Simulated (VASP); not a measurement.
Given:

```
CELL_PARAMETERS angstrom
      0.00000     4.20418     4.20418
      4.20418     0.00000     4.20418
      4.20418     4.20418     0.00000
ATOMIC_POSITIONS crystal
  K  0.50000 0.50000 0.50000
  K  0.75000 0.75000 0.75000
  K  0.25000 0.25000 0.25000
  Sb 0.00000 0.00000 0.00000
```

These are PBEsol GGA with spin-orbit coupling, VASP's PBE PAW potentials (set 64) (plane waves; VASP 6.6.1) values and carry that method's errors. Run with 400 eV cut-off, 4×4×4 Γ-centred mesh, Gaussian smearing of 0.050 eV, potentials K_sv Sb.

**Question.** Give the energies of bands 27 to 39 at the high-symmetry points, in eV from the valence-band maximum.

**Answer.** 
```
band      Γ      X      U      L      W
----  -----  -----  -----  -----  -----
27    -0.44  -1.26  -1.08  -1.42  -0.97
28    -0.44  -1.26  -1.08  -1.42  -0.97
29     0.00  -0.31  -0.70  -0.37  -0.72
30     0.00  -0.31  -0.70  -0.37  -0.72
31     0.00  -0.06  -0.19  -0.11  -0.37
32     0.00  -0.06  -0.19  -0.11  -0.37
33     0.66   1.41   1.80   2.38   1.88
34     0.66   1.41   1.80   2.38   1.88
35     2.72   1.99   2.70   3.36   3.21
36     2.72   1.99   2.70   3.36   3.21
37     2.72   4.36   4.04   3.37   3.27
38     2.72   4.37   4.04   3.37   3.27
39     3.60   4.39   4.04   3.42   3.90
```

The gap is direct, 0.66 eV, from the valence maximum at Γ to the conduction minimum at Γ.

The structure comes from a computed database's K3Sb entry (Fm-3m); how it stands against other phases isn't given here. It was relaxed first.
